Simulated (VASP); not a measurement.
Calculation: r2SCAN meta-GGA, VASP's PBE PAW potentials (set 64) (plane waves; VASP).

A VASP calculation is set up with these files.

**INCAR**
```
LEFG  =  .True.
ISPIN  =  2
ISIF  =  2   ! forces and stress, cell fixed
LCHARG  =  .False.
LREAL  =  .False.
PREC  =  Accurate
ALGO  =  Normal
LASPH  =  .True.   ! aspherical one-centre terms
NEDOS  =  601   ! DOS grid
LWAVE  =  .False.
EDIFF  =  1E-7
LMAXMIX  =  4
ISMEAR  =  -5
ENCUT  =  400
SYSTEM  =  FeGe
LMIXTAU  =  .True.
METAGGA  =  R2SCAN
MAGMOM  =  2.2 2.2 2.2 2.2 -0.1 -0.1 -0.1 -0.1
LORBIT  =  11   ! lm-projected
NELM  =  100
```

### POSCAR
```
FeGe
1
    4.7065998981    -0.0000000000     0.0000000000
    0.0000000000     4.7065998981     0.0000000000
    0.0000000000    -0.0000000000     4.7065998981
Fe Ge
4 4
Direct
  0.8652733605   0.6347266395   0.3652733605
  0.3652733605   0.8652733605   0.6347266395
  0.1347266395   0.1347266395   0.1347266395
  0.6347266395   0.3652733605   0.8652733605
  0.1553673907   0.3446326093   0.6553673907
  0.6553673907   0.1553673907   0.3446326093
  0.8446326093   0.8446326093   0.8446326093
  0.3446326093   0.6553673907   0.1553673907
```

File KPOINTS_OPT:
```
k-points along high-symmetry lines
8
Line-mode
Reciprocal
  0.000000   0.000000   0.000000 ! GAMMA
  0.000000   0.500000   0.000000 ! X

  0.000000   0.500000   0.000000 ! X
  0.500000   0.500000   0.000000 ! M

  0.500000   0.500000   0.000000 ! M
  0.000000   0.000000   0.000000 ! GAMMA

  0.000000   0.000000   0.000000 ! GAMMA
  0.500000   0.500000   0.500000 ! R

  0.500000   0.500000   0.500000 ! R
  0.000000   0.500000   0.000000 ! X

  0.500000   0.500000   0.500000 ! R
  0.500000   0.500000   0.000000 ! M

  0.500000   0.500000   0.000000 ! M
  0.500000   0.000000   0.000000 ! X_1
```

File KPOINTS:
```
kpoints
0
G
  7 7 7
0 0 0
```

POTCAR, in this order: Fe Ge_d (PBE.64 set). Program: vasp_std.

Output

OUTCAR:
```
 ion  position               nearest neighbor table
   1  0.865  0.635  0.365-   5 2.36   6 2.46   7 2.46   8 2.46   6 2.64   7 2.64   8 2.64   2 2.89
                             4 2.89   3 2.89   3 2.89   2 2.89   4 2.89
   2  0.365  0.865  0.635-   6 2.36   5 2.46   7 2.46   8 2.46   8 2.64   5 2.64   7 2.64   1 2.89
                             3 2.89   4 2.89   3 2.89   1 2.89   4 2.89
   3  0.135  0.135  0.135-   7 2.36   6 2.46   5 2.46   8 2.46   8 2.64   5 2.64   6 2.64   2 2.89
                             4 2.89   1 2.89   2 2.89   1 2.89   4 2.89
   4  0.635  0.365  0.865-   8 2.36   6 2.46   7 2.46   5 2.46   5 2.64   6 2.64   7 2.64   1 2.89
                             1 2.89   2 2.89   2 2.89   3 2.89   3 2.89
   5  0.155  0.345  0.655-   1 2.36   2 2.46   3 2.46   4 2.46   2 2.64   3 2.64   4 2.64   6 2.91
                             8 2.91   8 2.91   6 2.91   7 2.91   7 2.91
   6  0.655  0.155  0.345-   2 2.36   1 2.46   3 2.46   4 2.46   4 2.64   1 2.64   3 2.64   7 2.91
                             5 2.91   7 2.91   5 2.91   8 2.91   8 2.91
   7  0.845  0.845  0.845-   3 2.36   2 2.46   1 2.46   4 2.46   4 2.64   1 2.64   2 2.64   6 2.91
                             8 2.91   6 2.91   8 2.91   5 2.91   5 2.91
   8  0.345  0.655  0.155-   4 2.36   2 2.46   3 2.46   1 2.46   1 2.64   2 2.64   3 2.64   5 2.91
                             5 2.91   7 2.91   7 2.91   6 2.91   6 2.91
  LATTYP: Found a simple cubic cell.
 ALAT       =     4.7065998981
 Subroutine PRICEL returns:
 Original cell was already a primitive cell.
 Subroutine GETGRP returns: Found 12 space group operations
The static configuration has the point symmetry C_3 .
 The point group associated with its full space group is T   .
The dynamic configuration has the point symmetry C_3 .
The overall configuration has the point symmetry C_3 .
 Subroutine INISYM returns: Found 12 space group operations
 Subroutine IBZKPT returns following result:
 Found     24 irreducible k-points:

 Following reciprocal coordinates:
            Coordinates               Weight
  0.000000  0.000000  0.000000      1.000000
  0.142857  0.000000  0.000000      6.000000
  0.285714  0.000000  0.000000      6.000000
  0.428571  0.000000  0.000000      6.000000
  0.142857  0.142857  0.000000     12.000000
  0.285714  0.142857  0.000000     12.000000
 -0.142857  0.285714  0.000000     12.000000
  0.428571  0.142857  0.000000     12.000000
...
```

OSZICAR:
```
       N       E                     dE             d eps       ncg     rms          rms(c)
DAV:   1     0.878241512147E+03    0.87824E+03   -0.31508E+04  6336   0.373E+03
DAV:   2     0.728297410417E+02   -0.80541E+03   -0.76725E+03  5376   0.930E+02
DAV:   3    -0.111844165803E+03   -0.18467E+03   -0.17496E+03  5384   0.262E+02
DAV:   4    -0.126641371742E+03   -0.14797E+02   -0.14510E+02  6592   0.838E+01
DAV:   5    -0.127017656353E+03   -0.37628E+00   -0.37531E+00  6288   0.153E+01    0.277E+01
DAV:   6    -0.124963743635E+03    0.20539E+01   -0.12350E+02  6552   0.973E+01    0.373E+01
DAV:   7    -0.111604037199E+03    0.13360E+02   -0.39445E+01  6104   0.624E+01    0.683E+00
DAV:   8    -0.111998726249E+03   -0.39469E+00   -0.47226E+00  6832   0.975E+00    0.424E+00
DAV:   9    -0.111997420535E+03    0.13057E-02   -0.34998E-01  6272   0.516E+00    0.204E+00
DAV:  10    -0.112053301306E+03   -0.55881E-01   -0.12027E-01  6736   0.265E+00    0.177E+00
DAV:  11    -0.112064367554E+03   -0.11066E-01   -0.14557E-02  6096   0.809E-01    0.163E+00
DAV:  12    -0.112080638041E+03   -0.16270E-01   -0.52226E-02  7384   0.192E+00    0.658E-01
DAV:  13    -0.112084775898E+03   -0.41379E-02   -0.10278E-02  5824   0.668E-01    0.364E-01
DAV:  14    -0.112087642323E+03   -0.28664E-02   -0.32377E-03  6672   0.311E-01    0.152E-01
DAV:  15    -0.112088135841E+03   -0.49352E-03   -0.12178E-03  6896   0.294E-01    0.112E-01
DAV:  16    -0.112088072958E+03    0.62883E-04   -0.42738E-04  6960   0.185E-01    0.572E-02
DAV:  17    -0.112088093385E+03   -0.20427E-04   -0.84705E-05  6384   0.790E-02    0.397E-02
DAV:  18    -0.112088132582E+03   -0.39196E-04   -0.28553E-05  7088   0.379E-02    0.246E-02
DAV:  19    -0.112088158374E+03   -0.25793E-04   -0.14966E-05  7104   0.292E-02    0.555E-03
DAV:  20    -0.112088159489E+03   -0.11144E-05   -0.26527E-06  4808   0.131E-02    0.249E-03
DAV:  21    -0.112088158704E+03    0.78452E-06   -0.63207E-08  3144   0.213E-03    0.135E-03
DAV:  22    -0.112088157481E+03    0.12229E-05   -0.35203E-08  2872   0.161E-03    0.841E-04
DAV:  23    -0.112088158656E+03   -0.11751E-05   -0.21807E-08  2800   0.172E-03    0.475E-04
DAV:  24    -0.112088158486E+03    0.17004E-06   -0.86867E-09  2784   0.110E-03    0.119E-04
DAV:  25    -0.112088158499E+03   -0.12955E-07   -0.27001E-09  2784   0.355E-04
   1 F= -.11208816E+03 E0= -.11208816E+03  d E =0.000000E+00  mag=     7.9390
       N       E                     dE             ncg
       N       E                     dE             ncg
       N       E                     dE             ncg
```

**OUTCAR**
```
------------------------ aborting loop because EDIFF is reached ----------------------------------------
  FORCE on cell =-STRESS in cart. coord.  units (eV):
  Direction    XX          YY          ZZ          XY          YZ          ZX
  --------------------------------------------------------------------------------------
  Total        0.3118921      0.3118921      0.3118921     -0.0000000     -0.0000000     -0.0000000
  in kB        4.7928420      4.7928420      4.7928420     -0.0000000     -0.0000000     -0.0000000
  external PRESSURE =       4.7928420 kB  Pullay stress =       0.0000000 kB
  volume of cell :      104.26
      direct lattice vectors                 reciprocal lattice vectors
     4.706599898  0.000000000  0.000000000     0.212467603  0.000000000  0.000000000
     0.000000000  4.706599898  0.000000000     0.000000000  0.212467603  0.000000000
     0.000000000  0.000000000  4.706599898     0.000000000  0.000000000  0.212467603
 POSITION                                       TOTAL-FORCE (eV/Angst)
 -----------------------------------------------------------------------------------
      4.07250      2.98740      1.71920        -0.003291      0.003291     -0.003291
      1.71920      4.07250      2.98740        -0.003291     -0.003291      0.003291
      0.63410      0.63410      0.63410         0.003291      0.003291      0.003291
      2.98740      1.71920      4.07250         0.003291     -0.003291     -0.003291
      0.73125      1.62205      3.08455         0.001571     -0.001571      0.001571
      3.08455      0.73125      1.62205         0.001571      0.001571     -0.001571
      3.97535      3.97535      3.97535        -0.001571     -0.001571     -0.001571
      1.62205      3.08455      0.73125        -0.001571      0.001571      0.001571
 -----------------------------------------------------------------------------------
    total drift:                               -0.000002     -0.000001     -0.000000
  FREE ENERGIE OF THE ION-ELECTRON SYSTEM (eV)
  ---------------------------------------------------
  free  energy   TOTEN  =      -112.0881584993 eV

  energy  without entropy=     -112.0881584993  energy(sigma->0) =     -112.08815850

 total charge

# of ion       s       p       d       tot
------------------------------------------
    1        0.381   0.514   6.354   7.249
    2        0.381   0.514   6.354   7.249
    3        0.381   0.514   6.354   7.249
    4        0.381   0.514   6.354   7.249
    5        1.116   1.262  10.105  12.483
    6        1.116   1.262  10.105  12.483
    7        1.116   1.262  10.105  12.483
    8        1.116   1.262  10.105  12.483
--------------------------------------------------
tot          5.987   7.103  65.837  78.928

 magnetization (x)

# of ion       s       p       d       tot
------------------------------------------
    1        0.008  -0.013   2.228   2.222
    2        0.008  -0.013   2.228   2.222
    3        0.008  -0.013   2.228   2.222
    4        0.008  -0.013   2.228   2.222
    5        0.002  -0.120  -0.016  -0.134
    6        0.002  -0.120  -0.016  -0.134
    7        0.002  -0.120  -0.016  -0.134
    8        0.002  -0.120  -0.016  -0.134
--------------------------------------------------
tot          0.041  -0.534   8.847   8.354

 Electric field gradients after diagonalization (V/A^2)
 (convention: |V_zz| > |V_xx| > |V_yy|)
----------------------------------------------------------------------
 ion       V_xx      V_yy      V_zz     asymmetry (V_yy - V_xx)/ V_zz
----------------------------------------------------------------------
   1      12.691    12.691   -25.382       0.000
   2      12.691    12.691   -25.382       0.000
   3      12.691    12.691   -25.382       0.000
   4      12.691    12.691   -25.382       0.000
   5      36.312    36.312   -72.624       0.000
   6      36.312    36.312   -72.624       0.000
   7      36.312    36.312   -72.624       0.000
   8      36.312    36.312   -72.624       0.000
```
(Selected blocks of OUTCAR.)

For a metal the tetrahedron method with Blöchl corrections gives inexact stress and forces.

The compound is FeGe in the B20 structure. It was relaxed first.
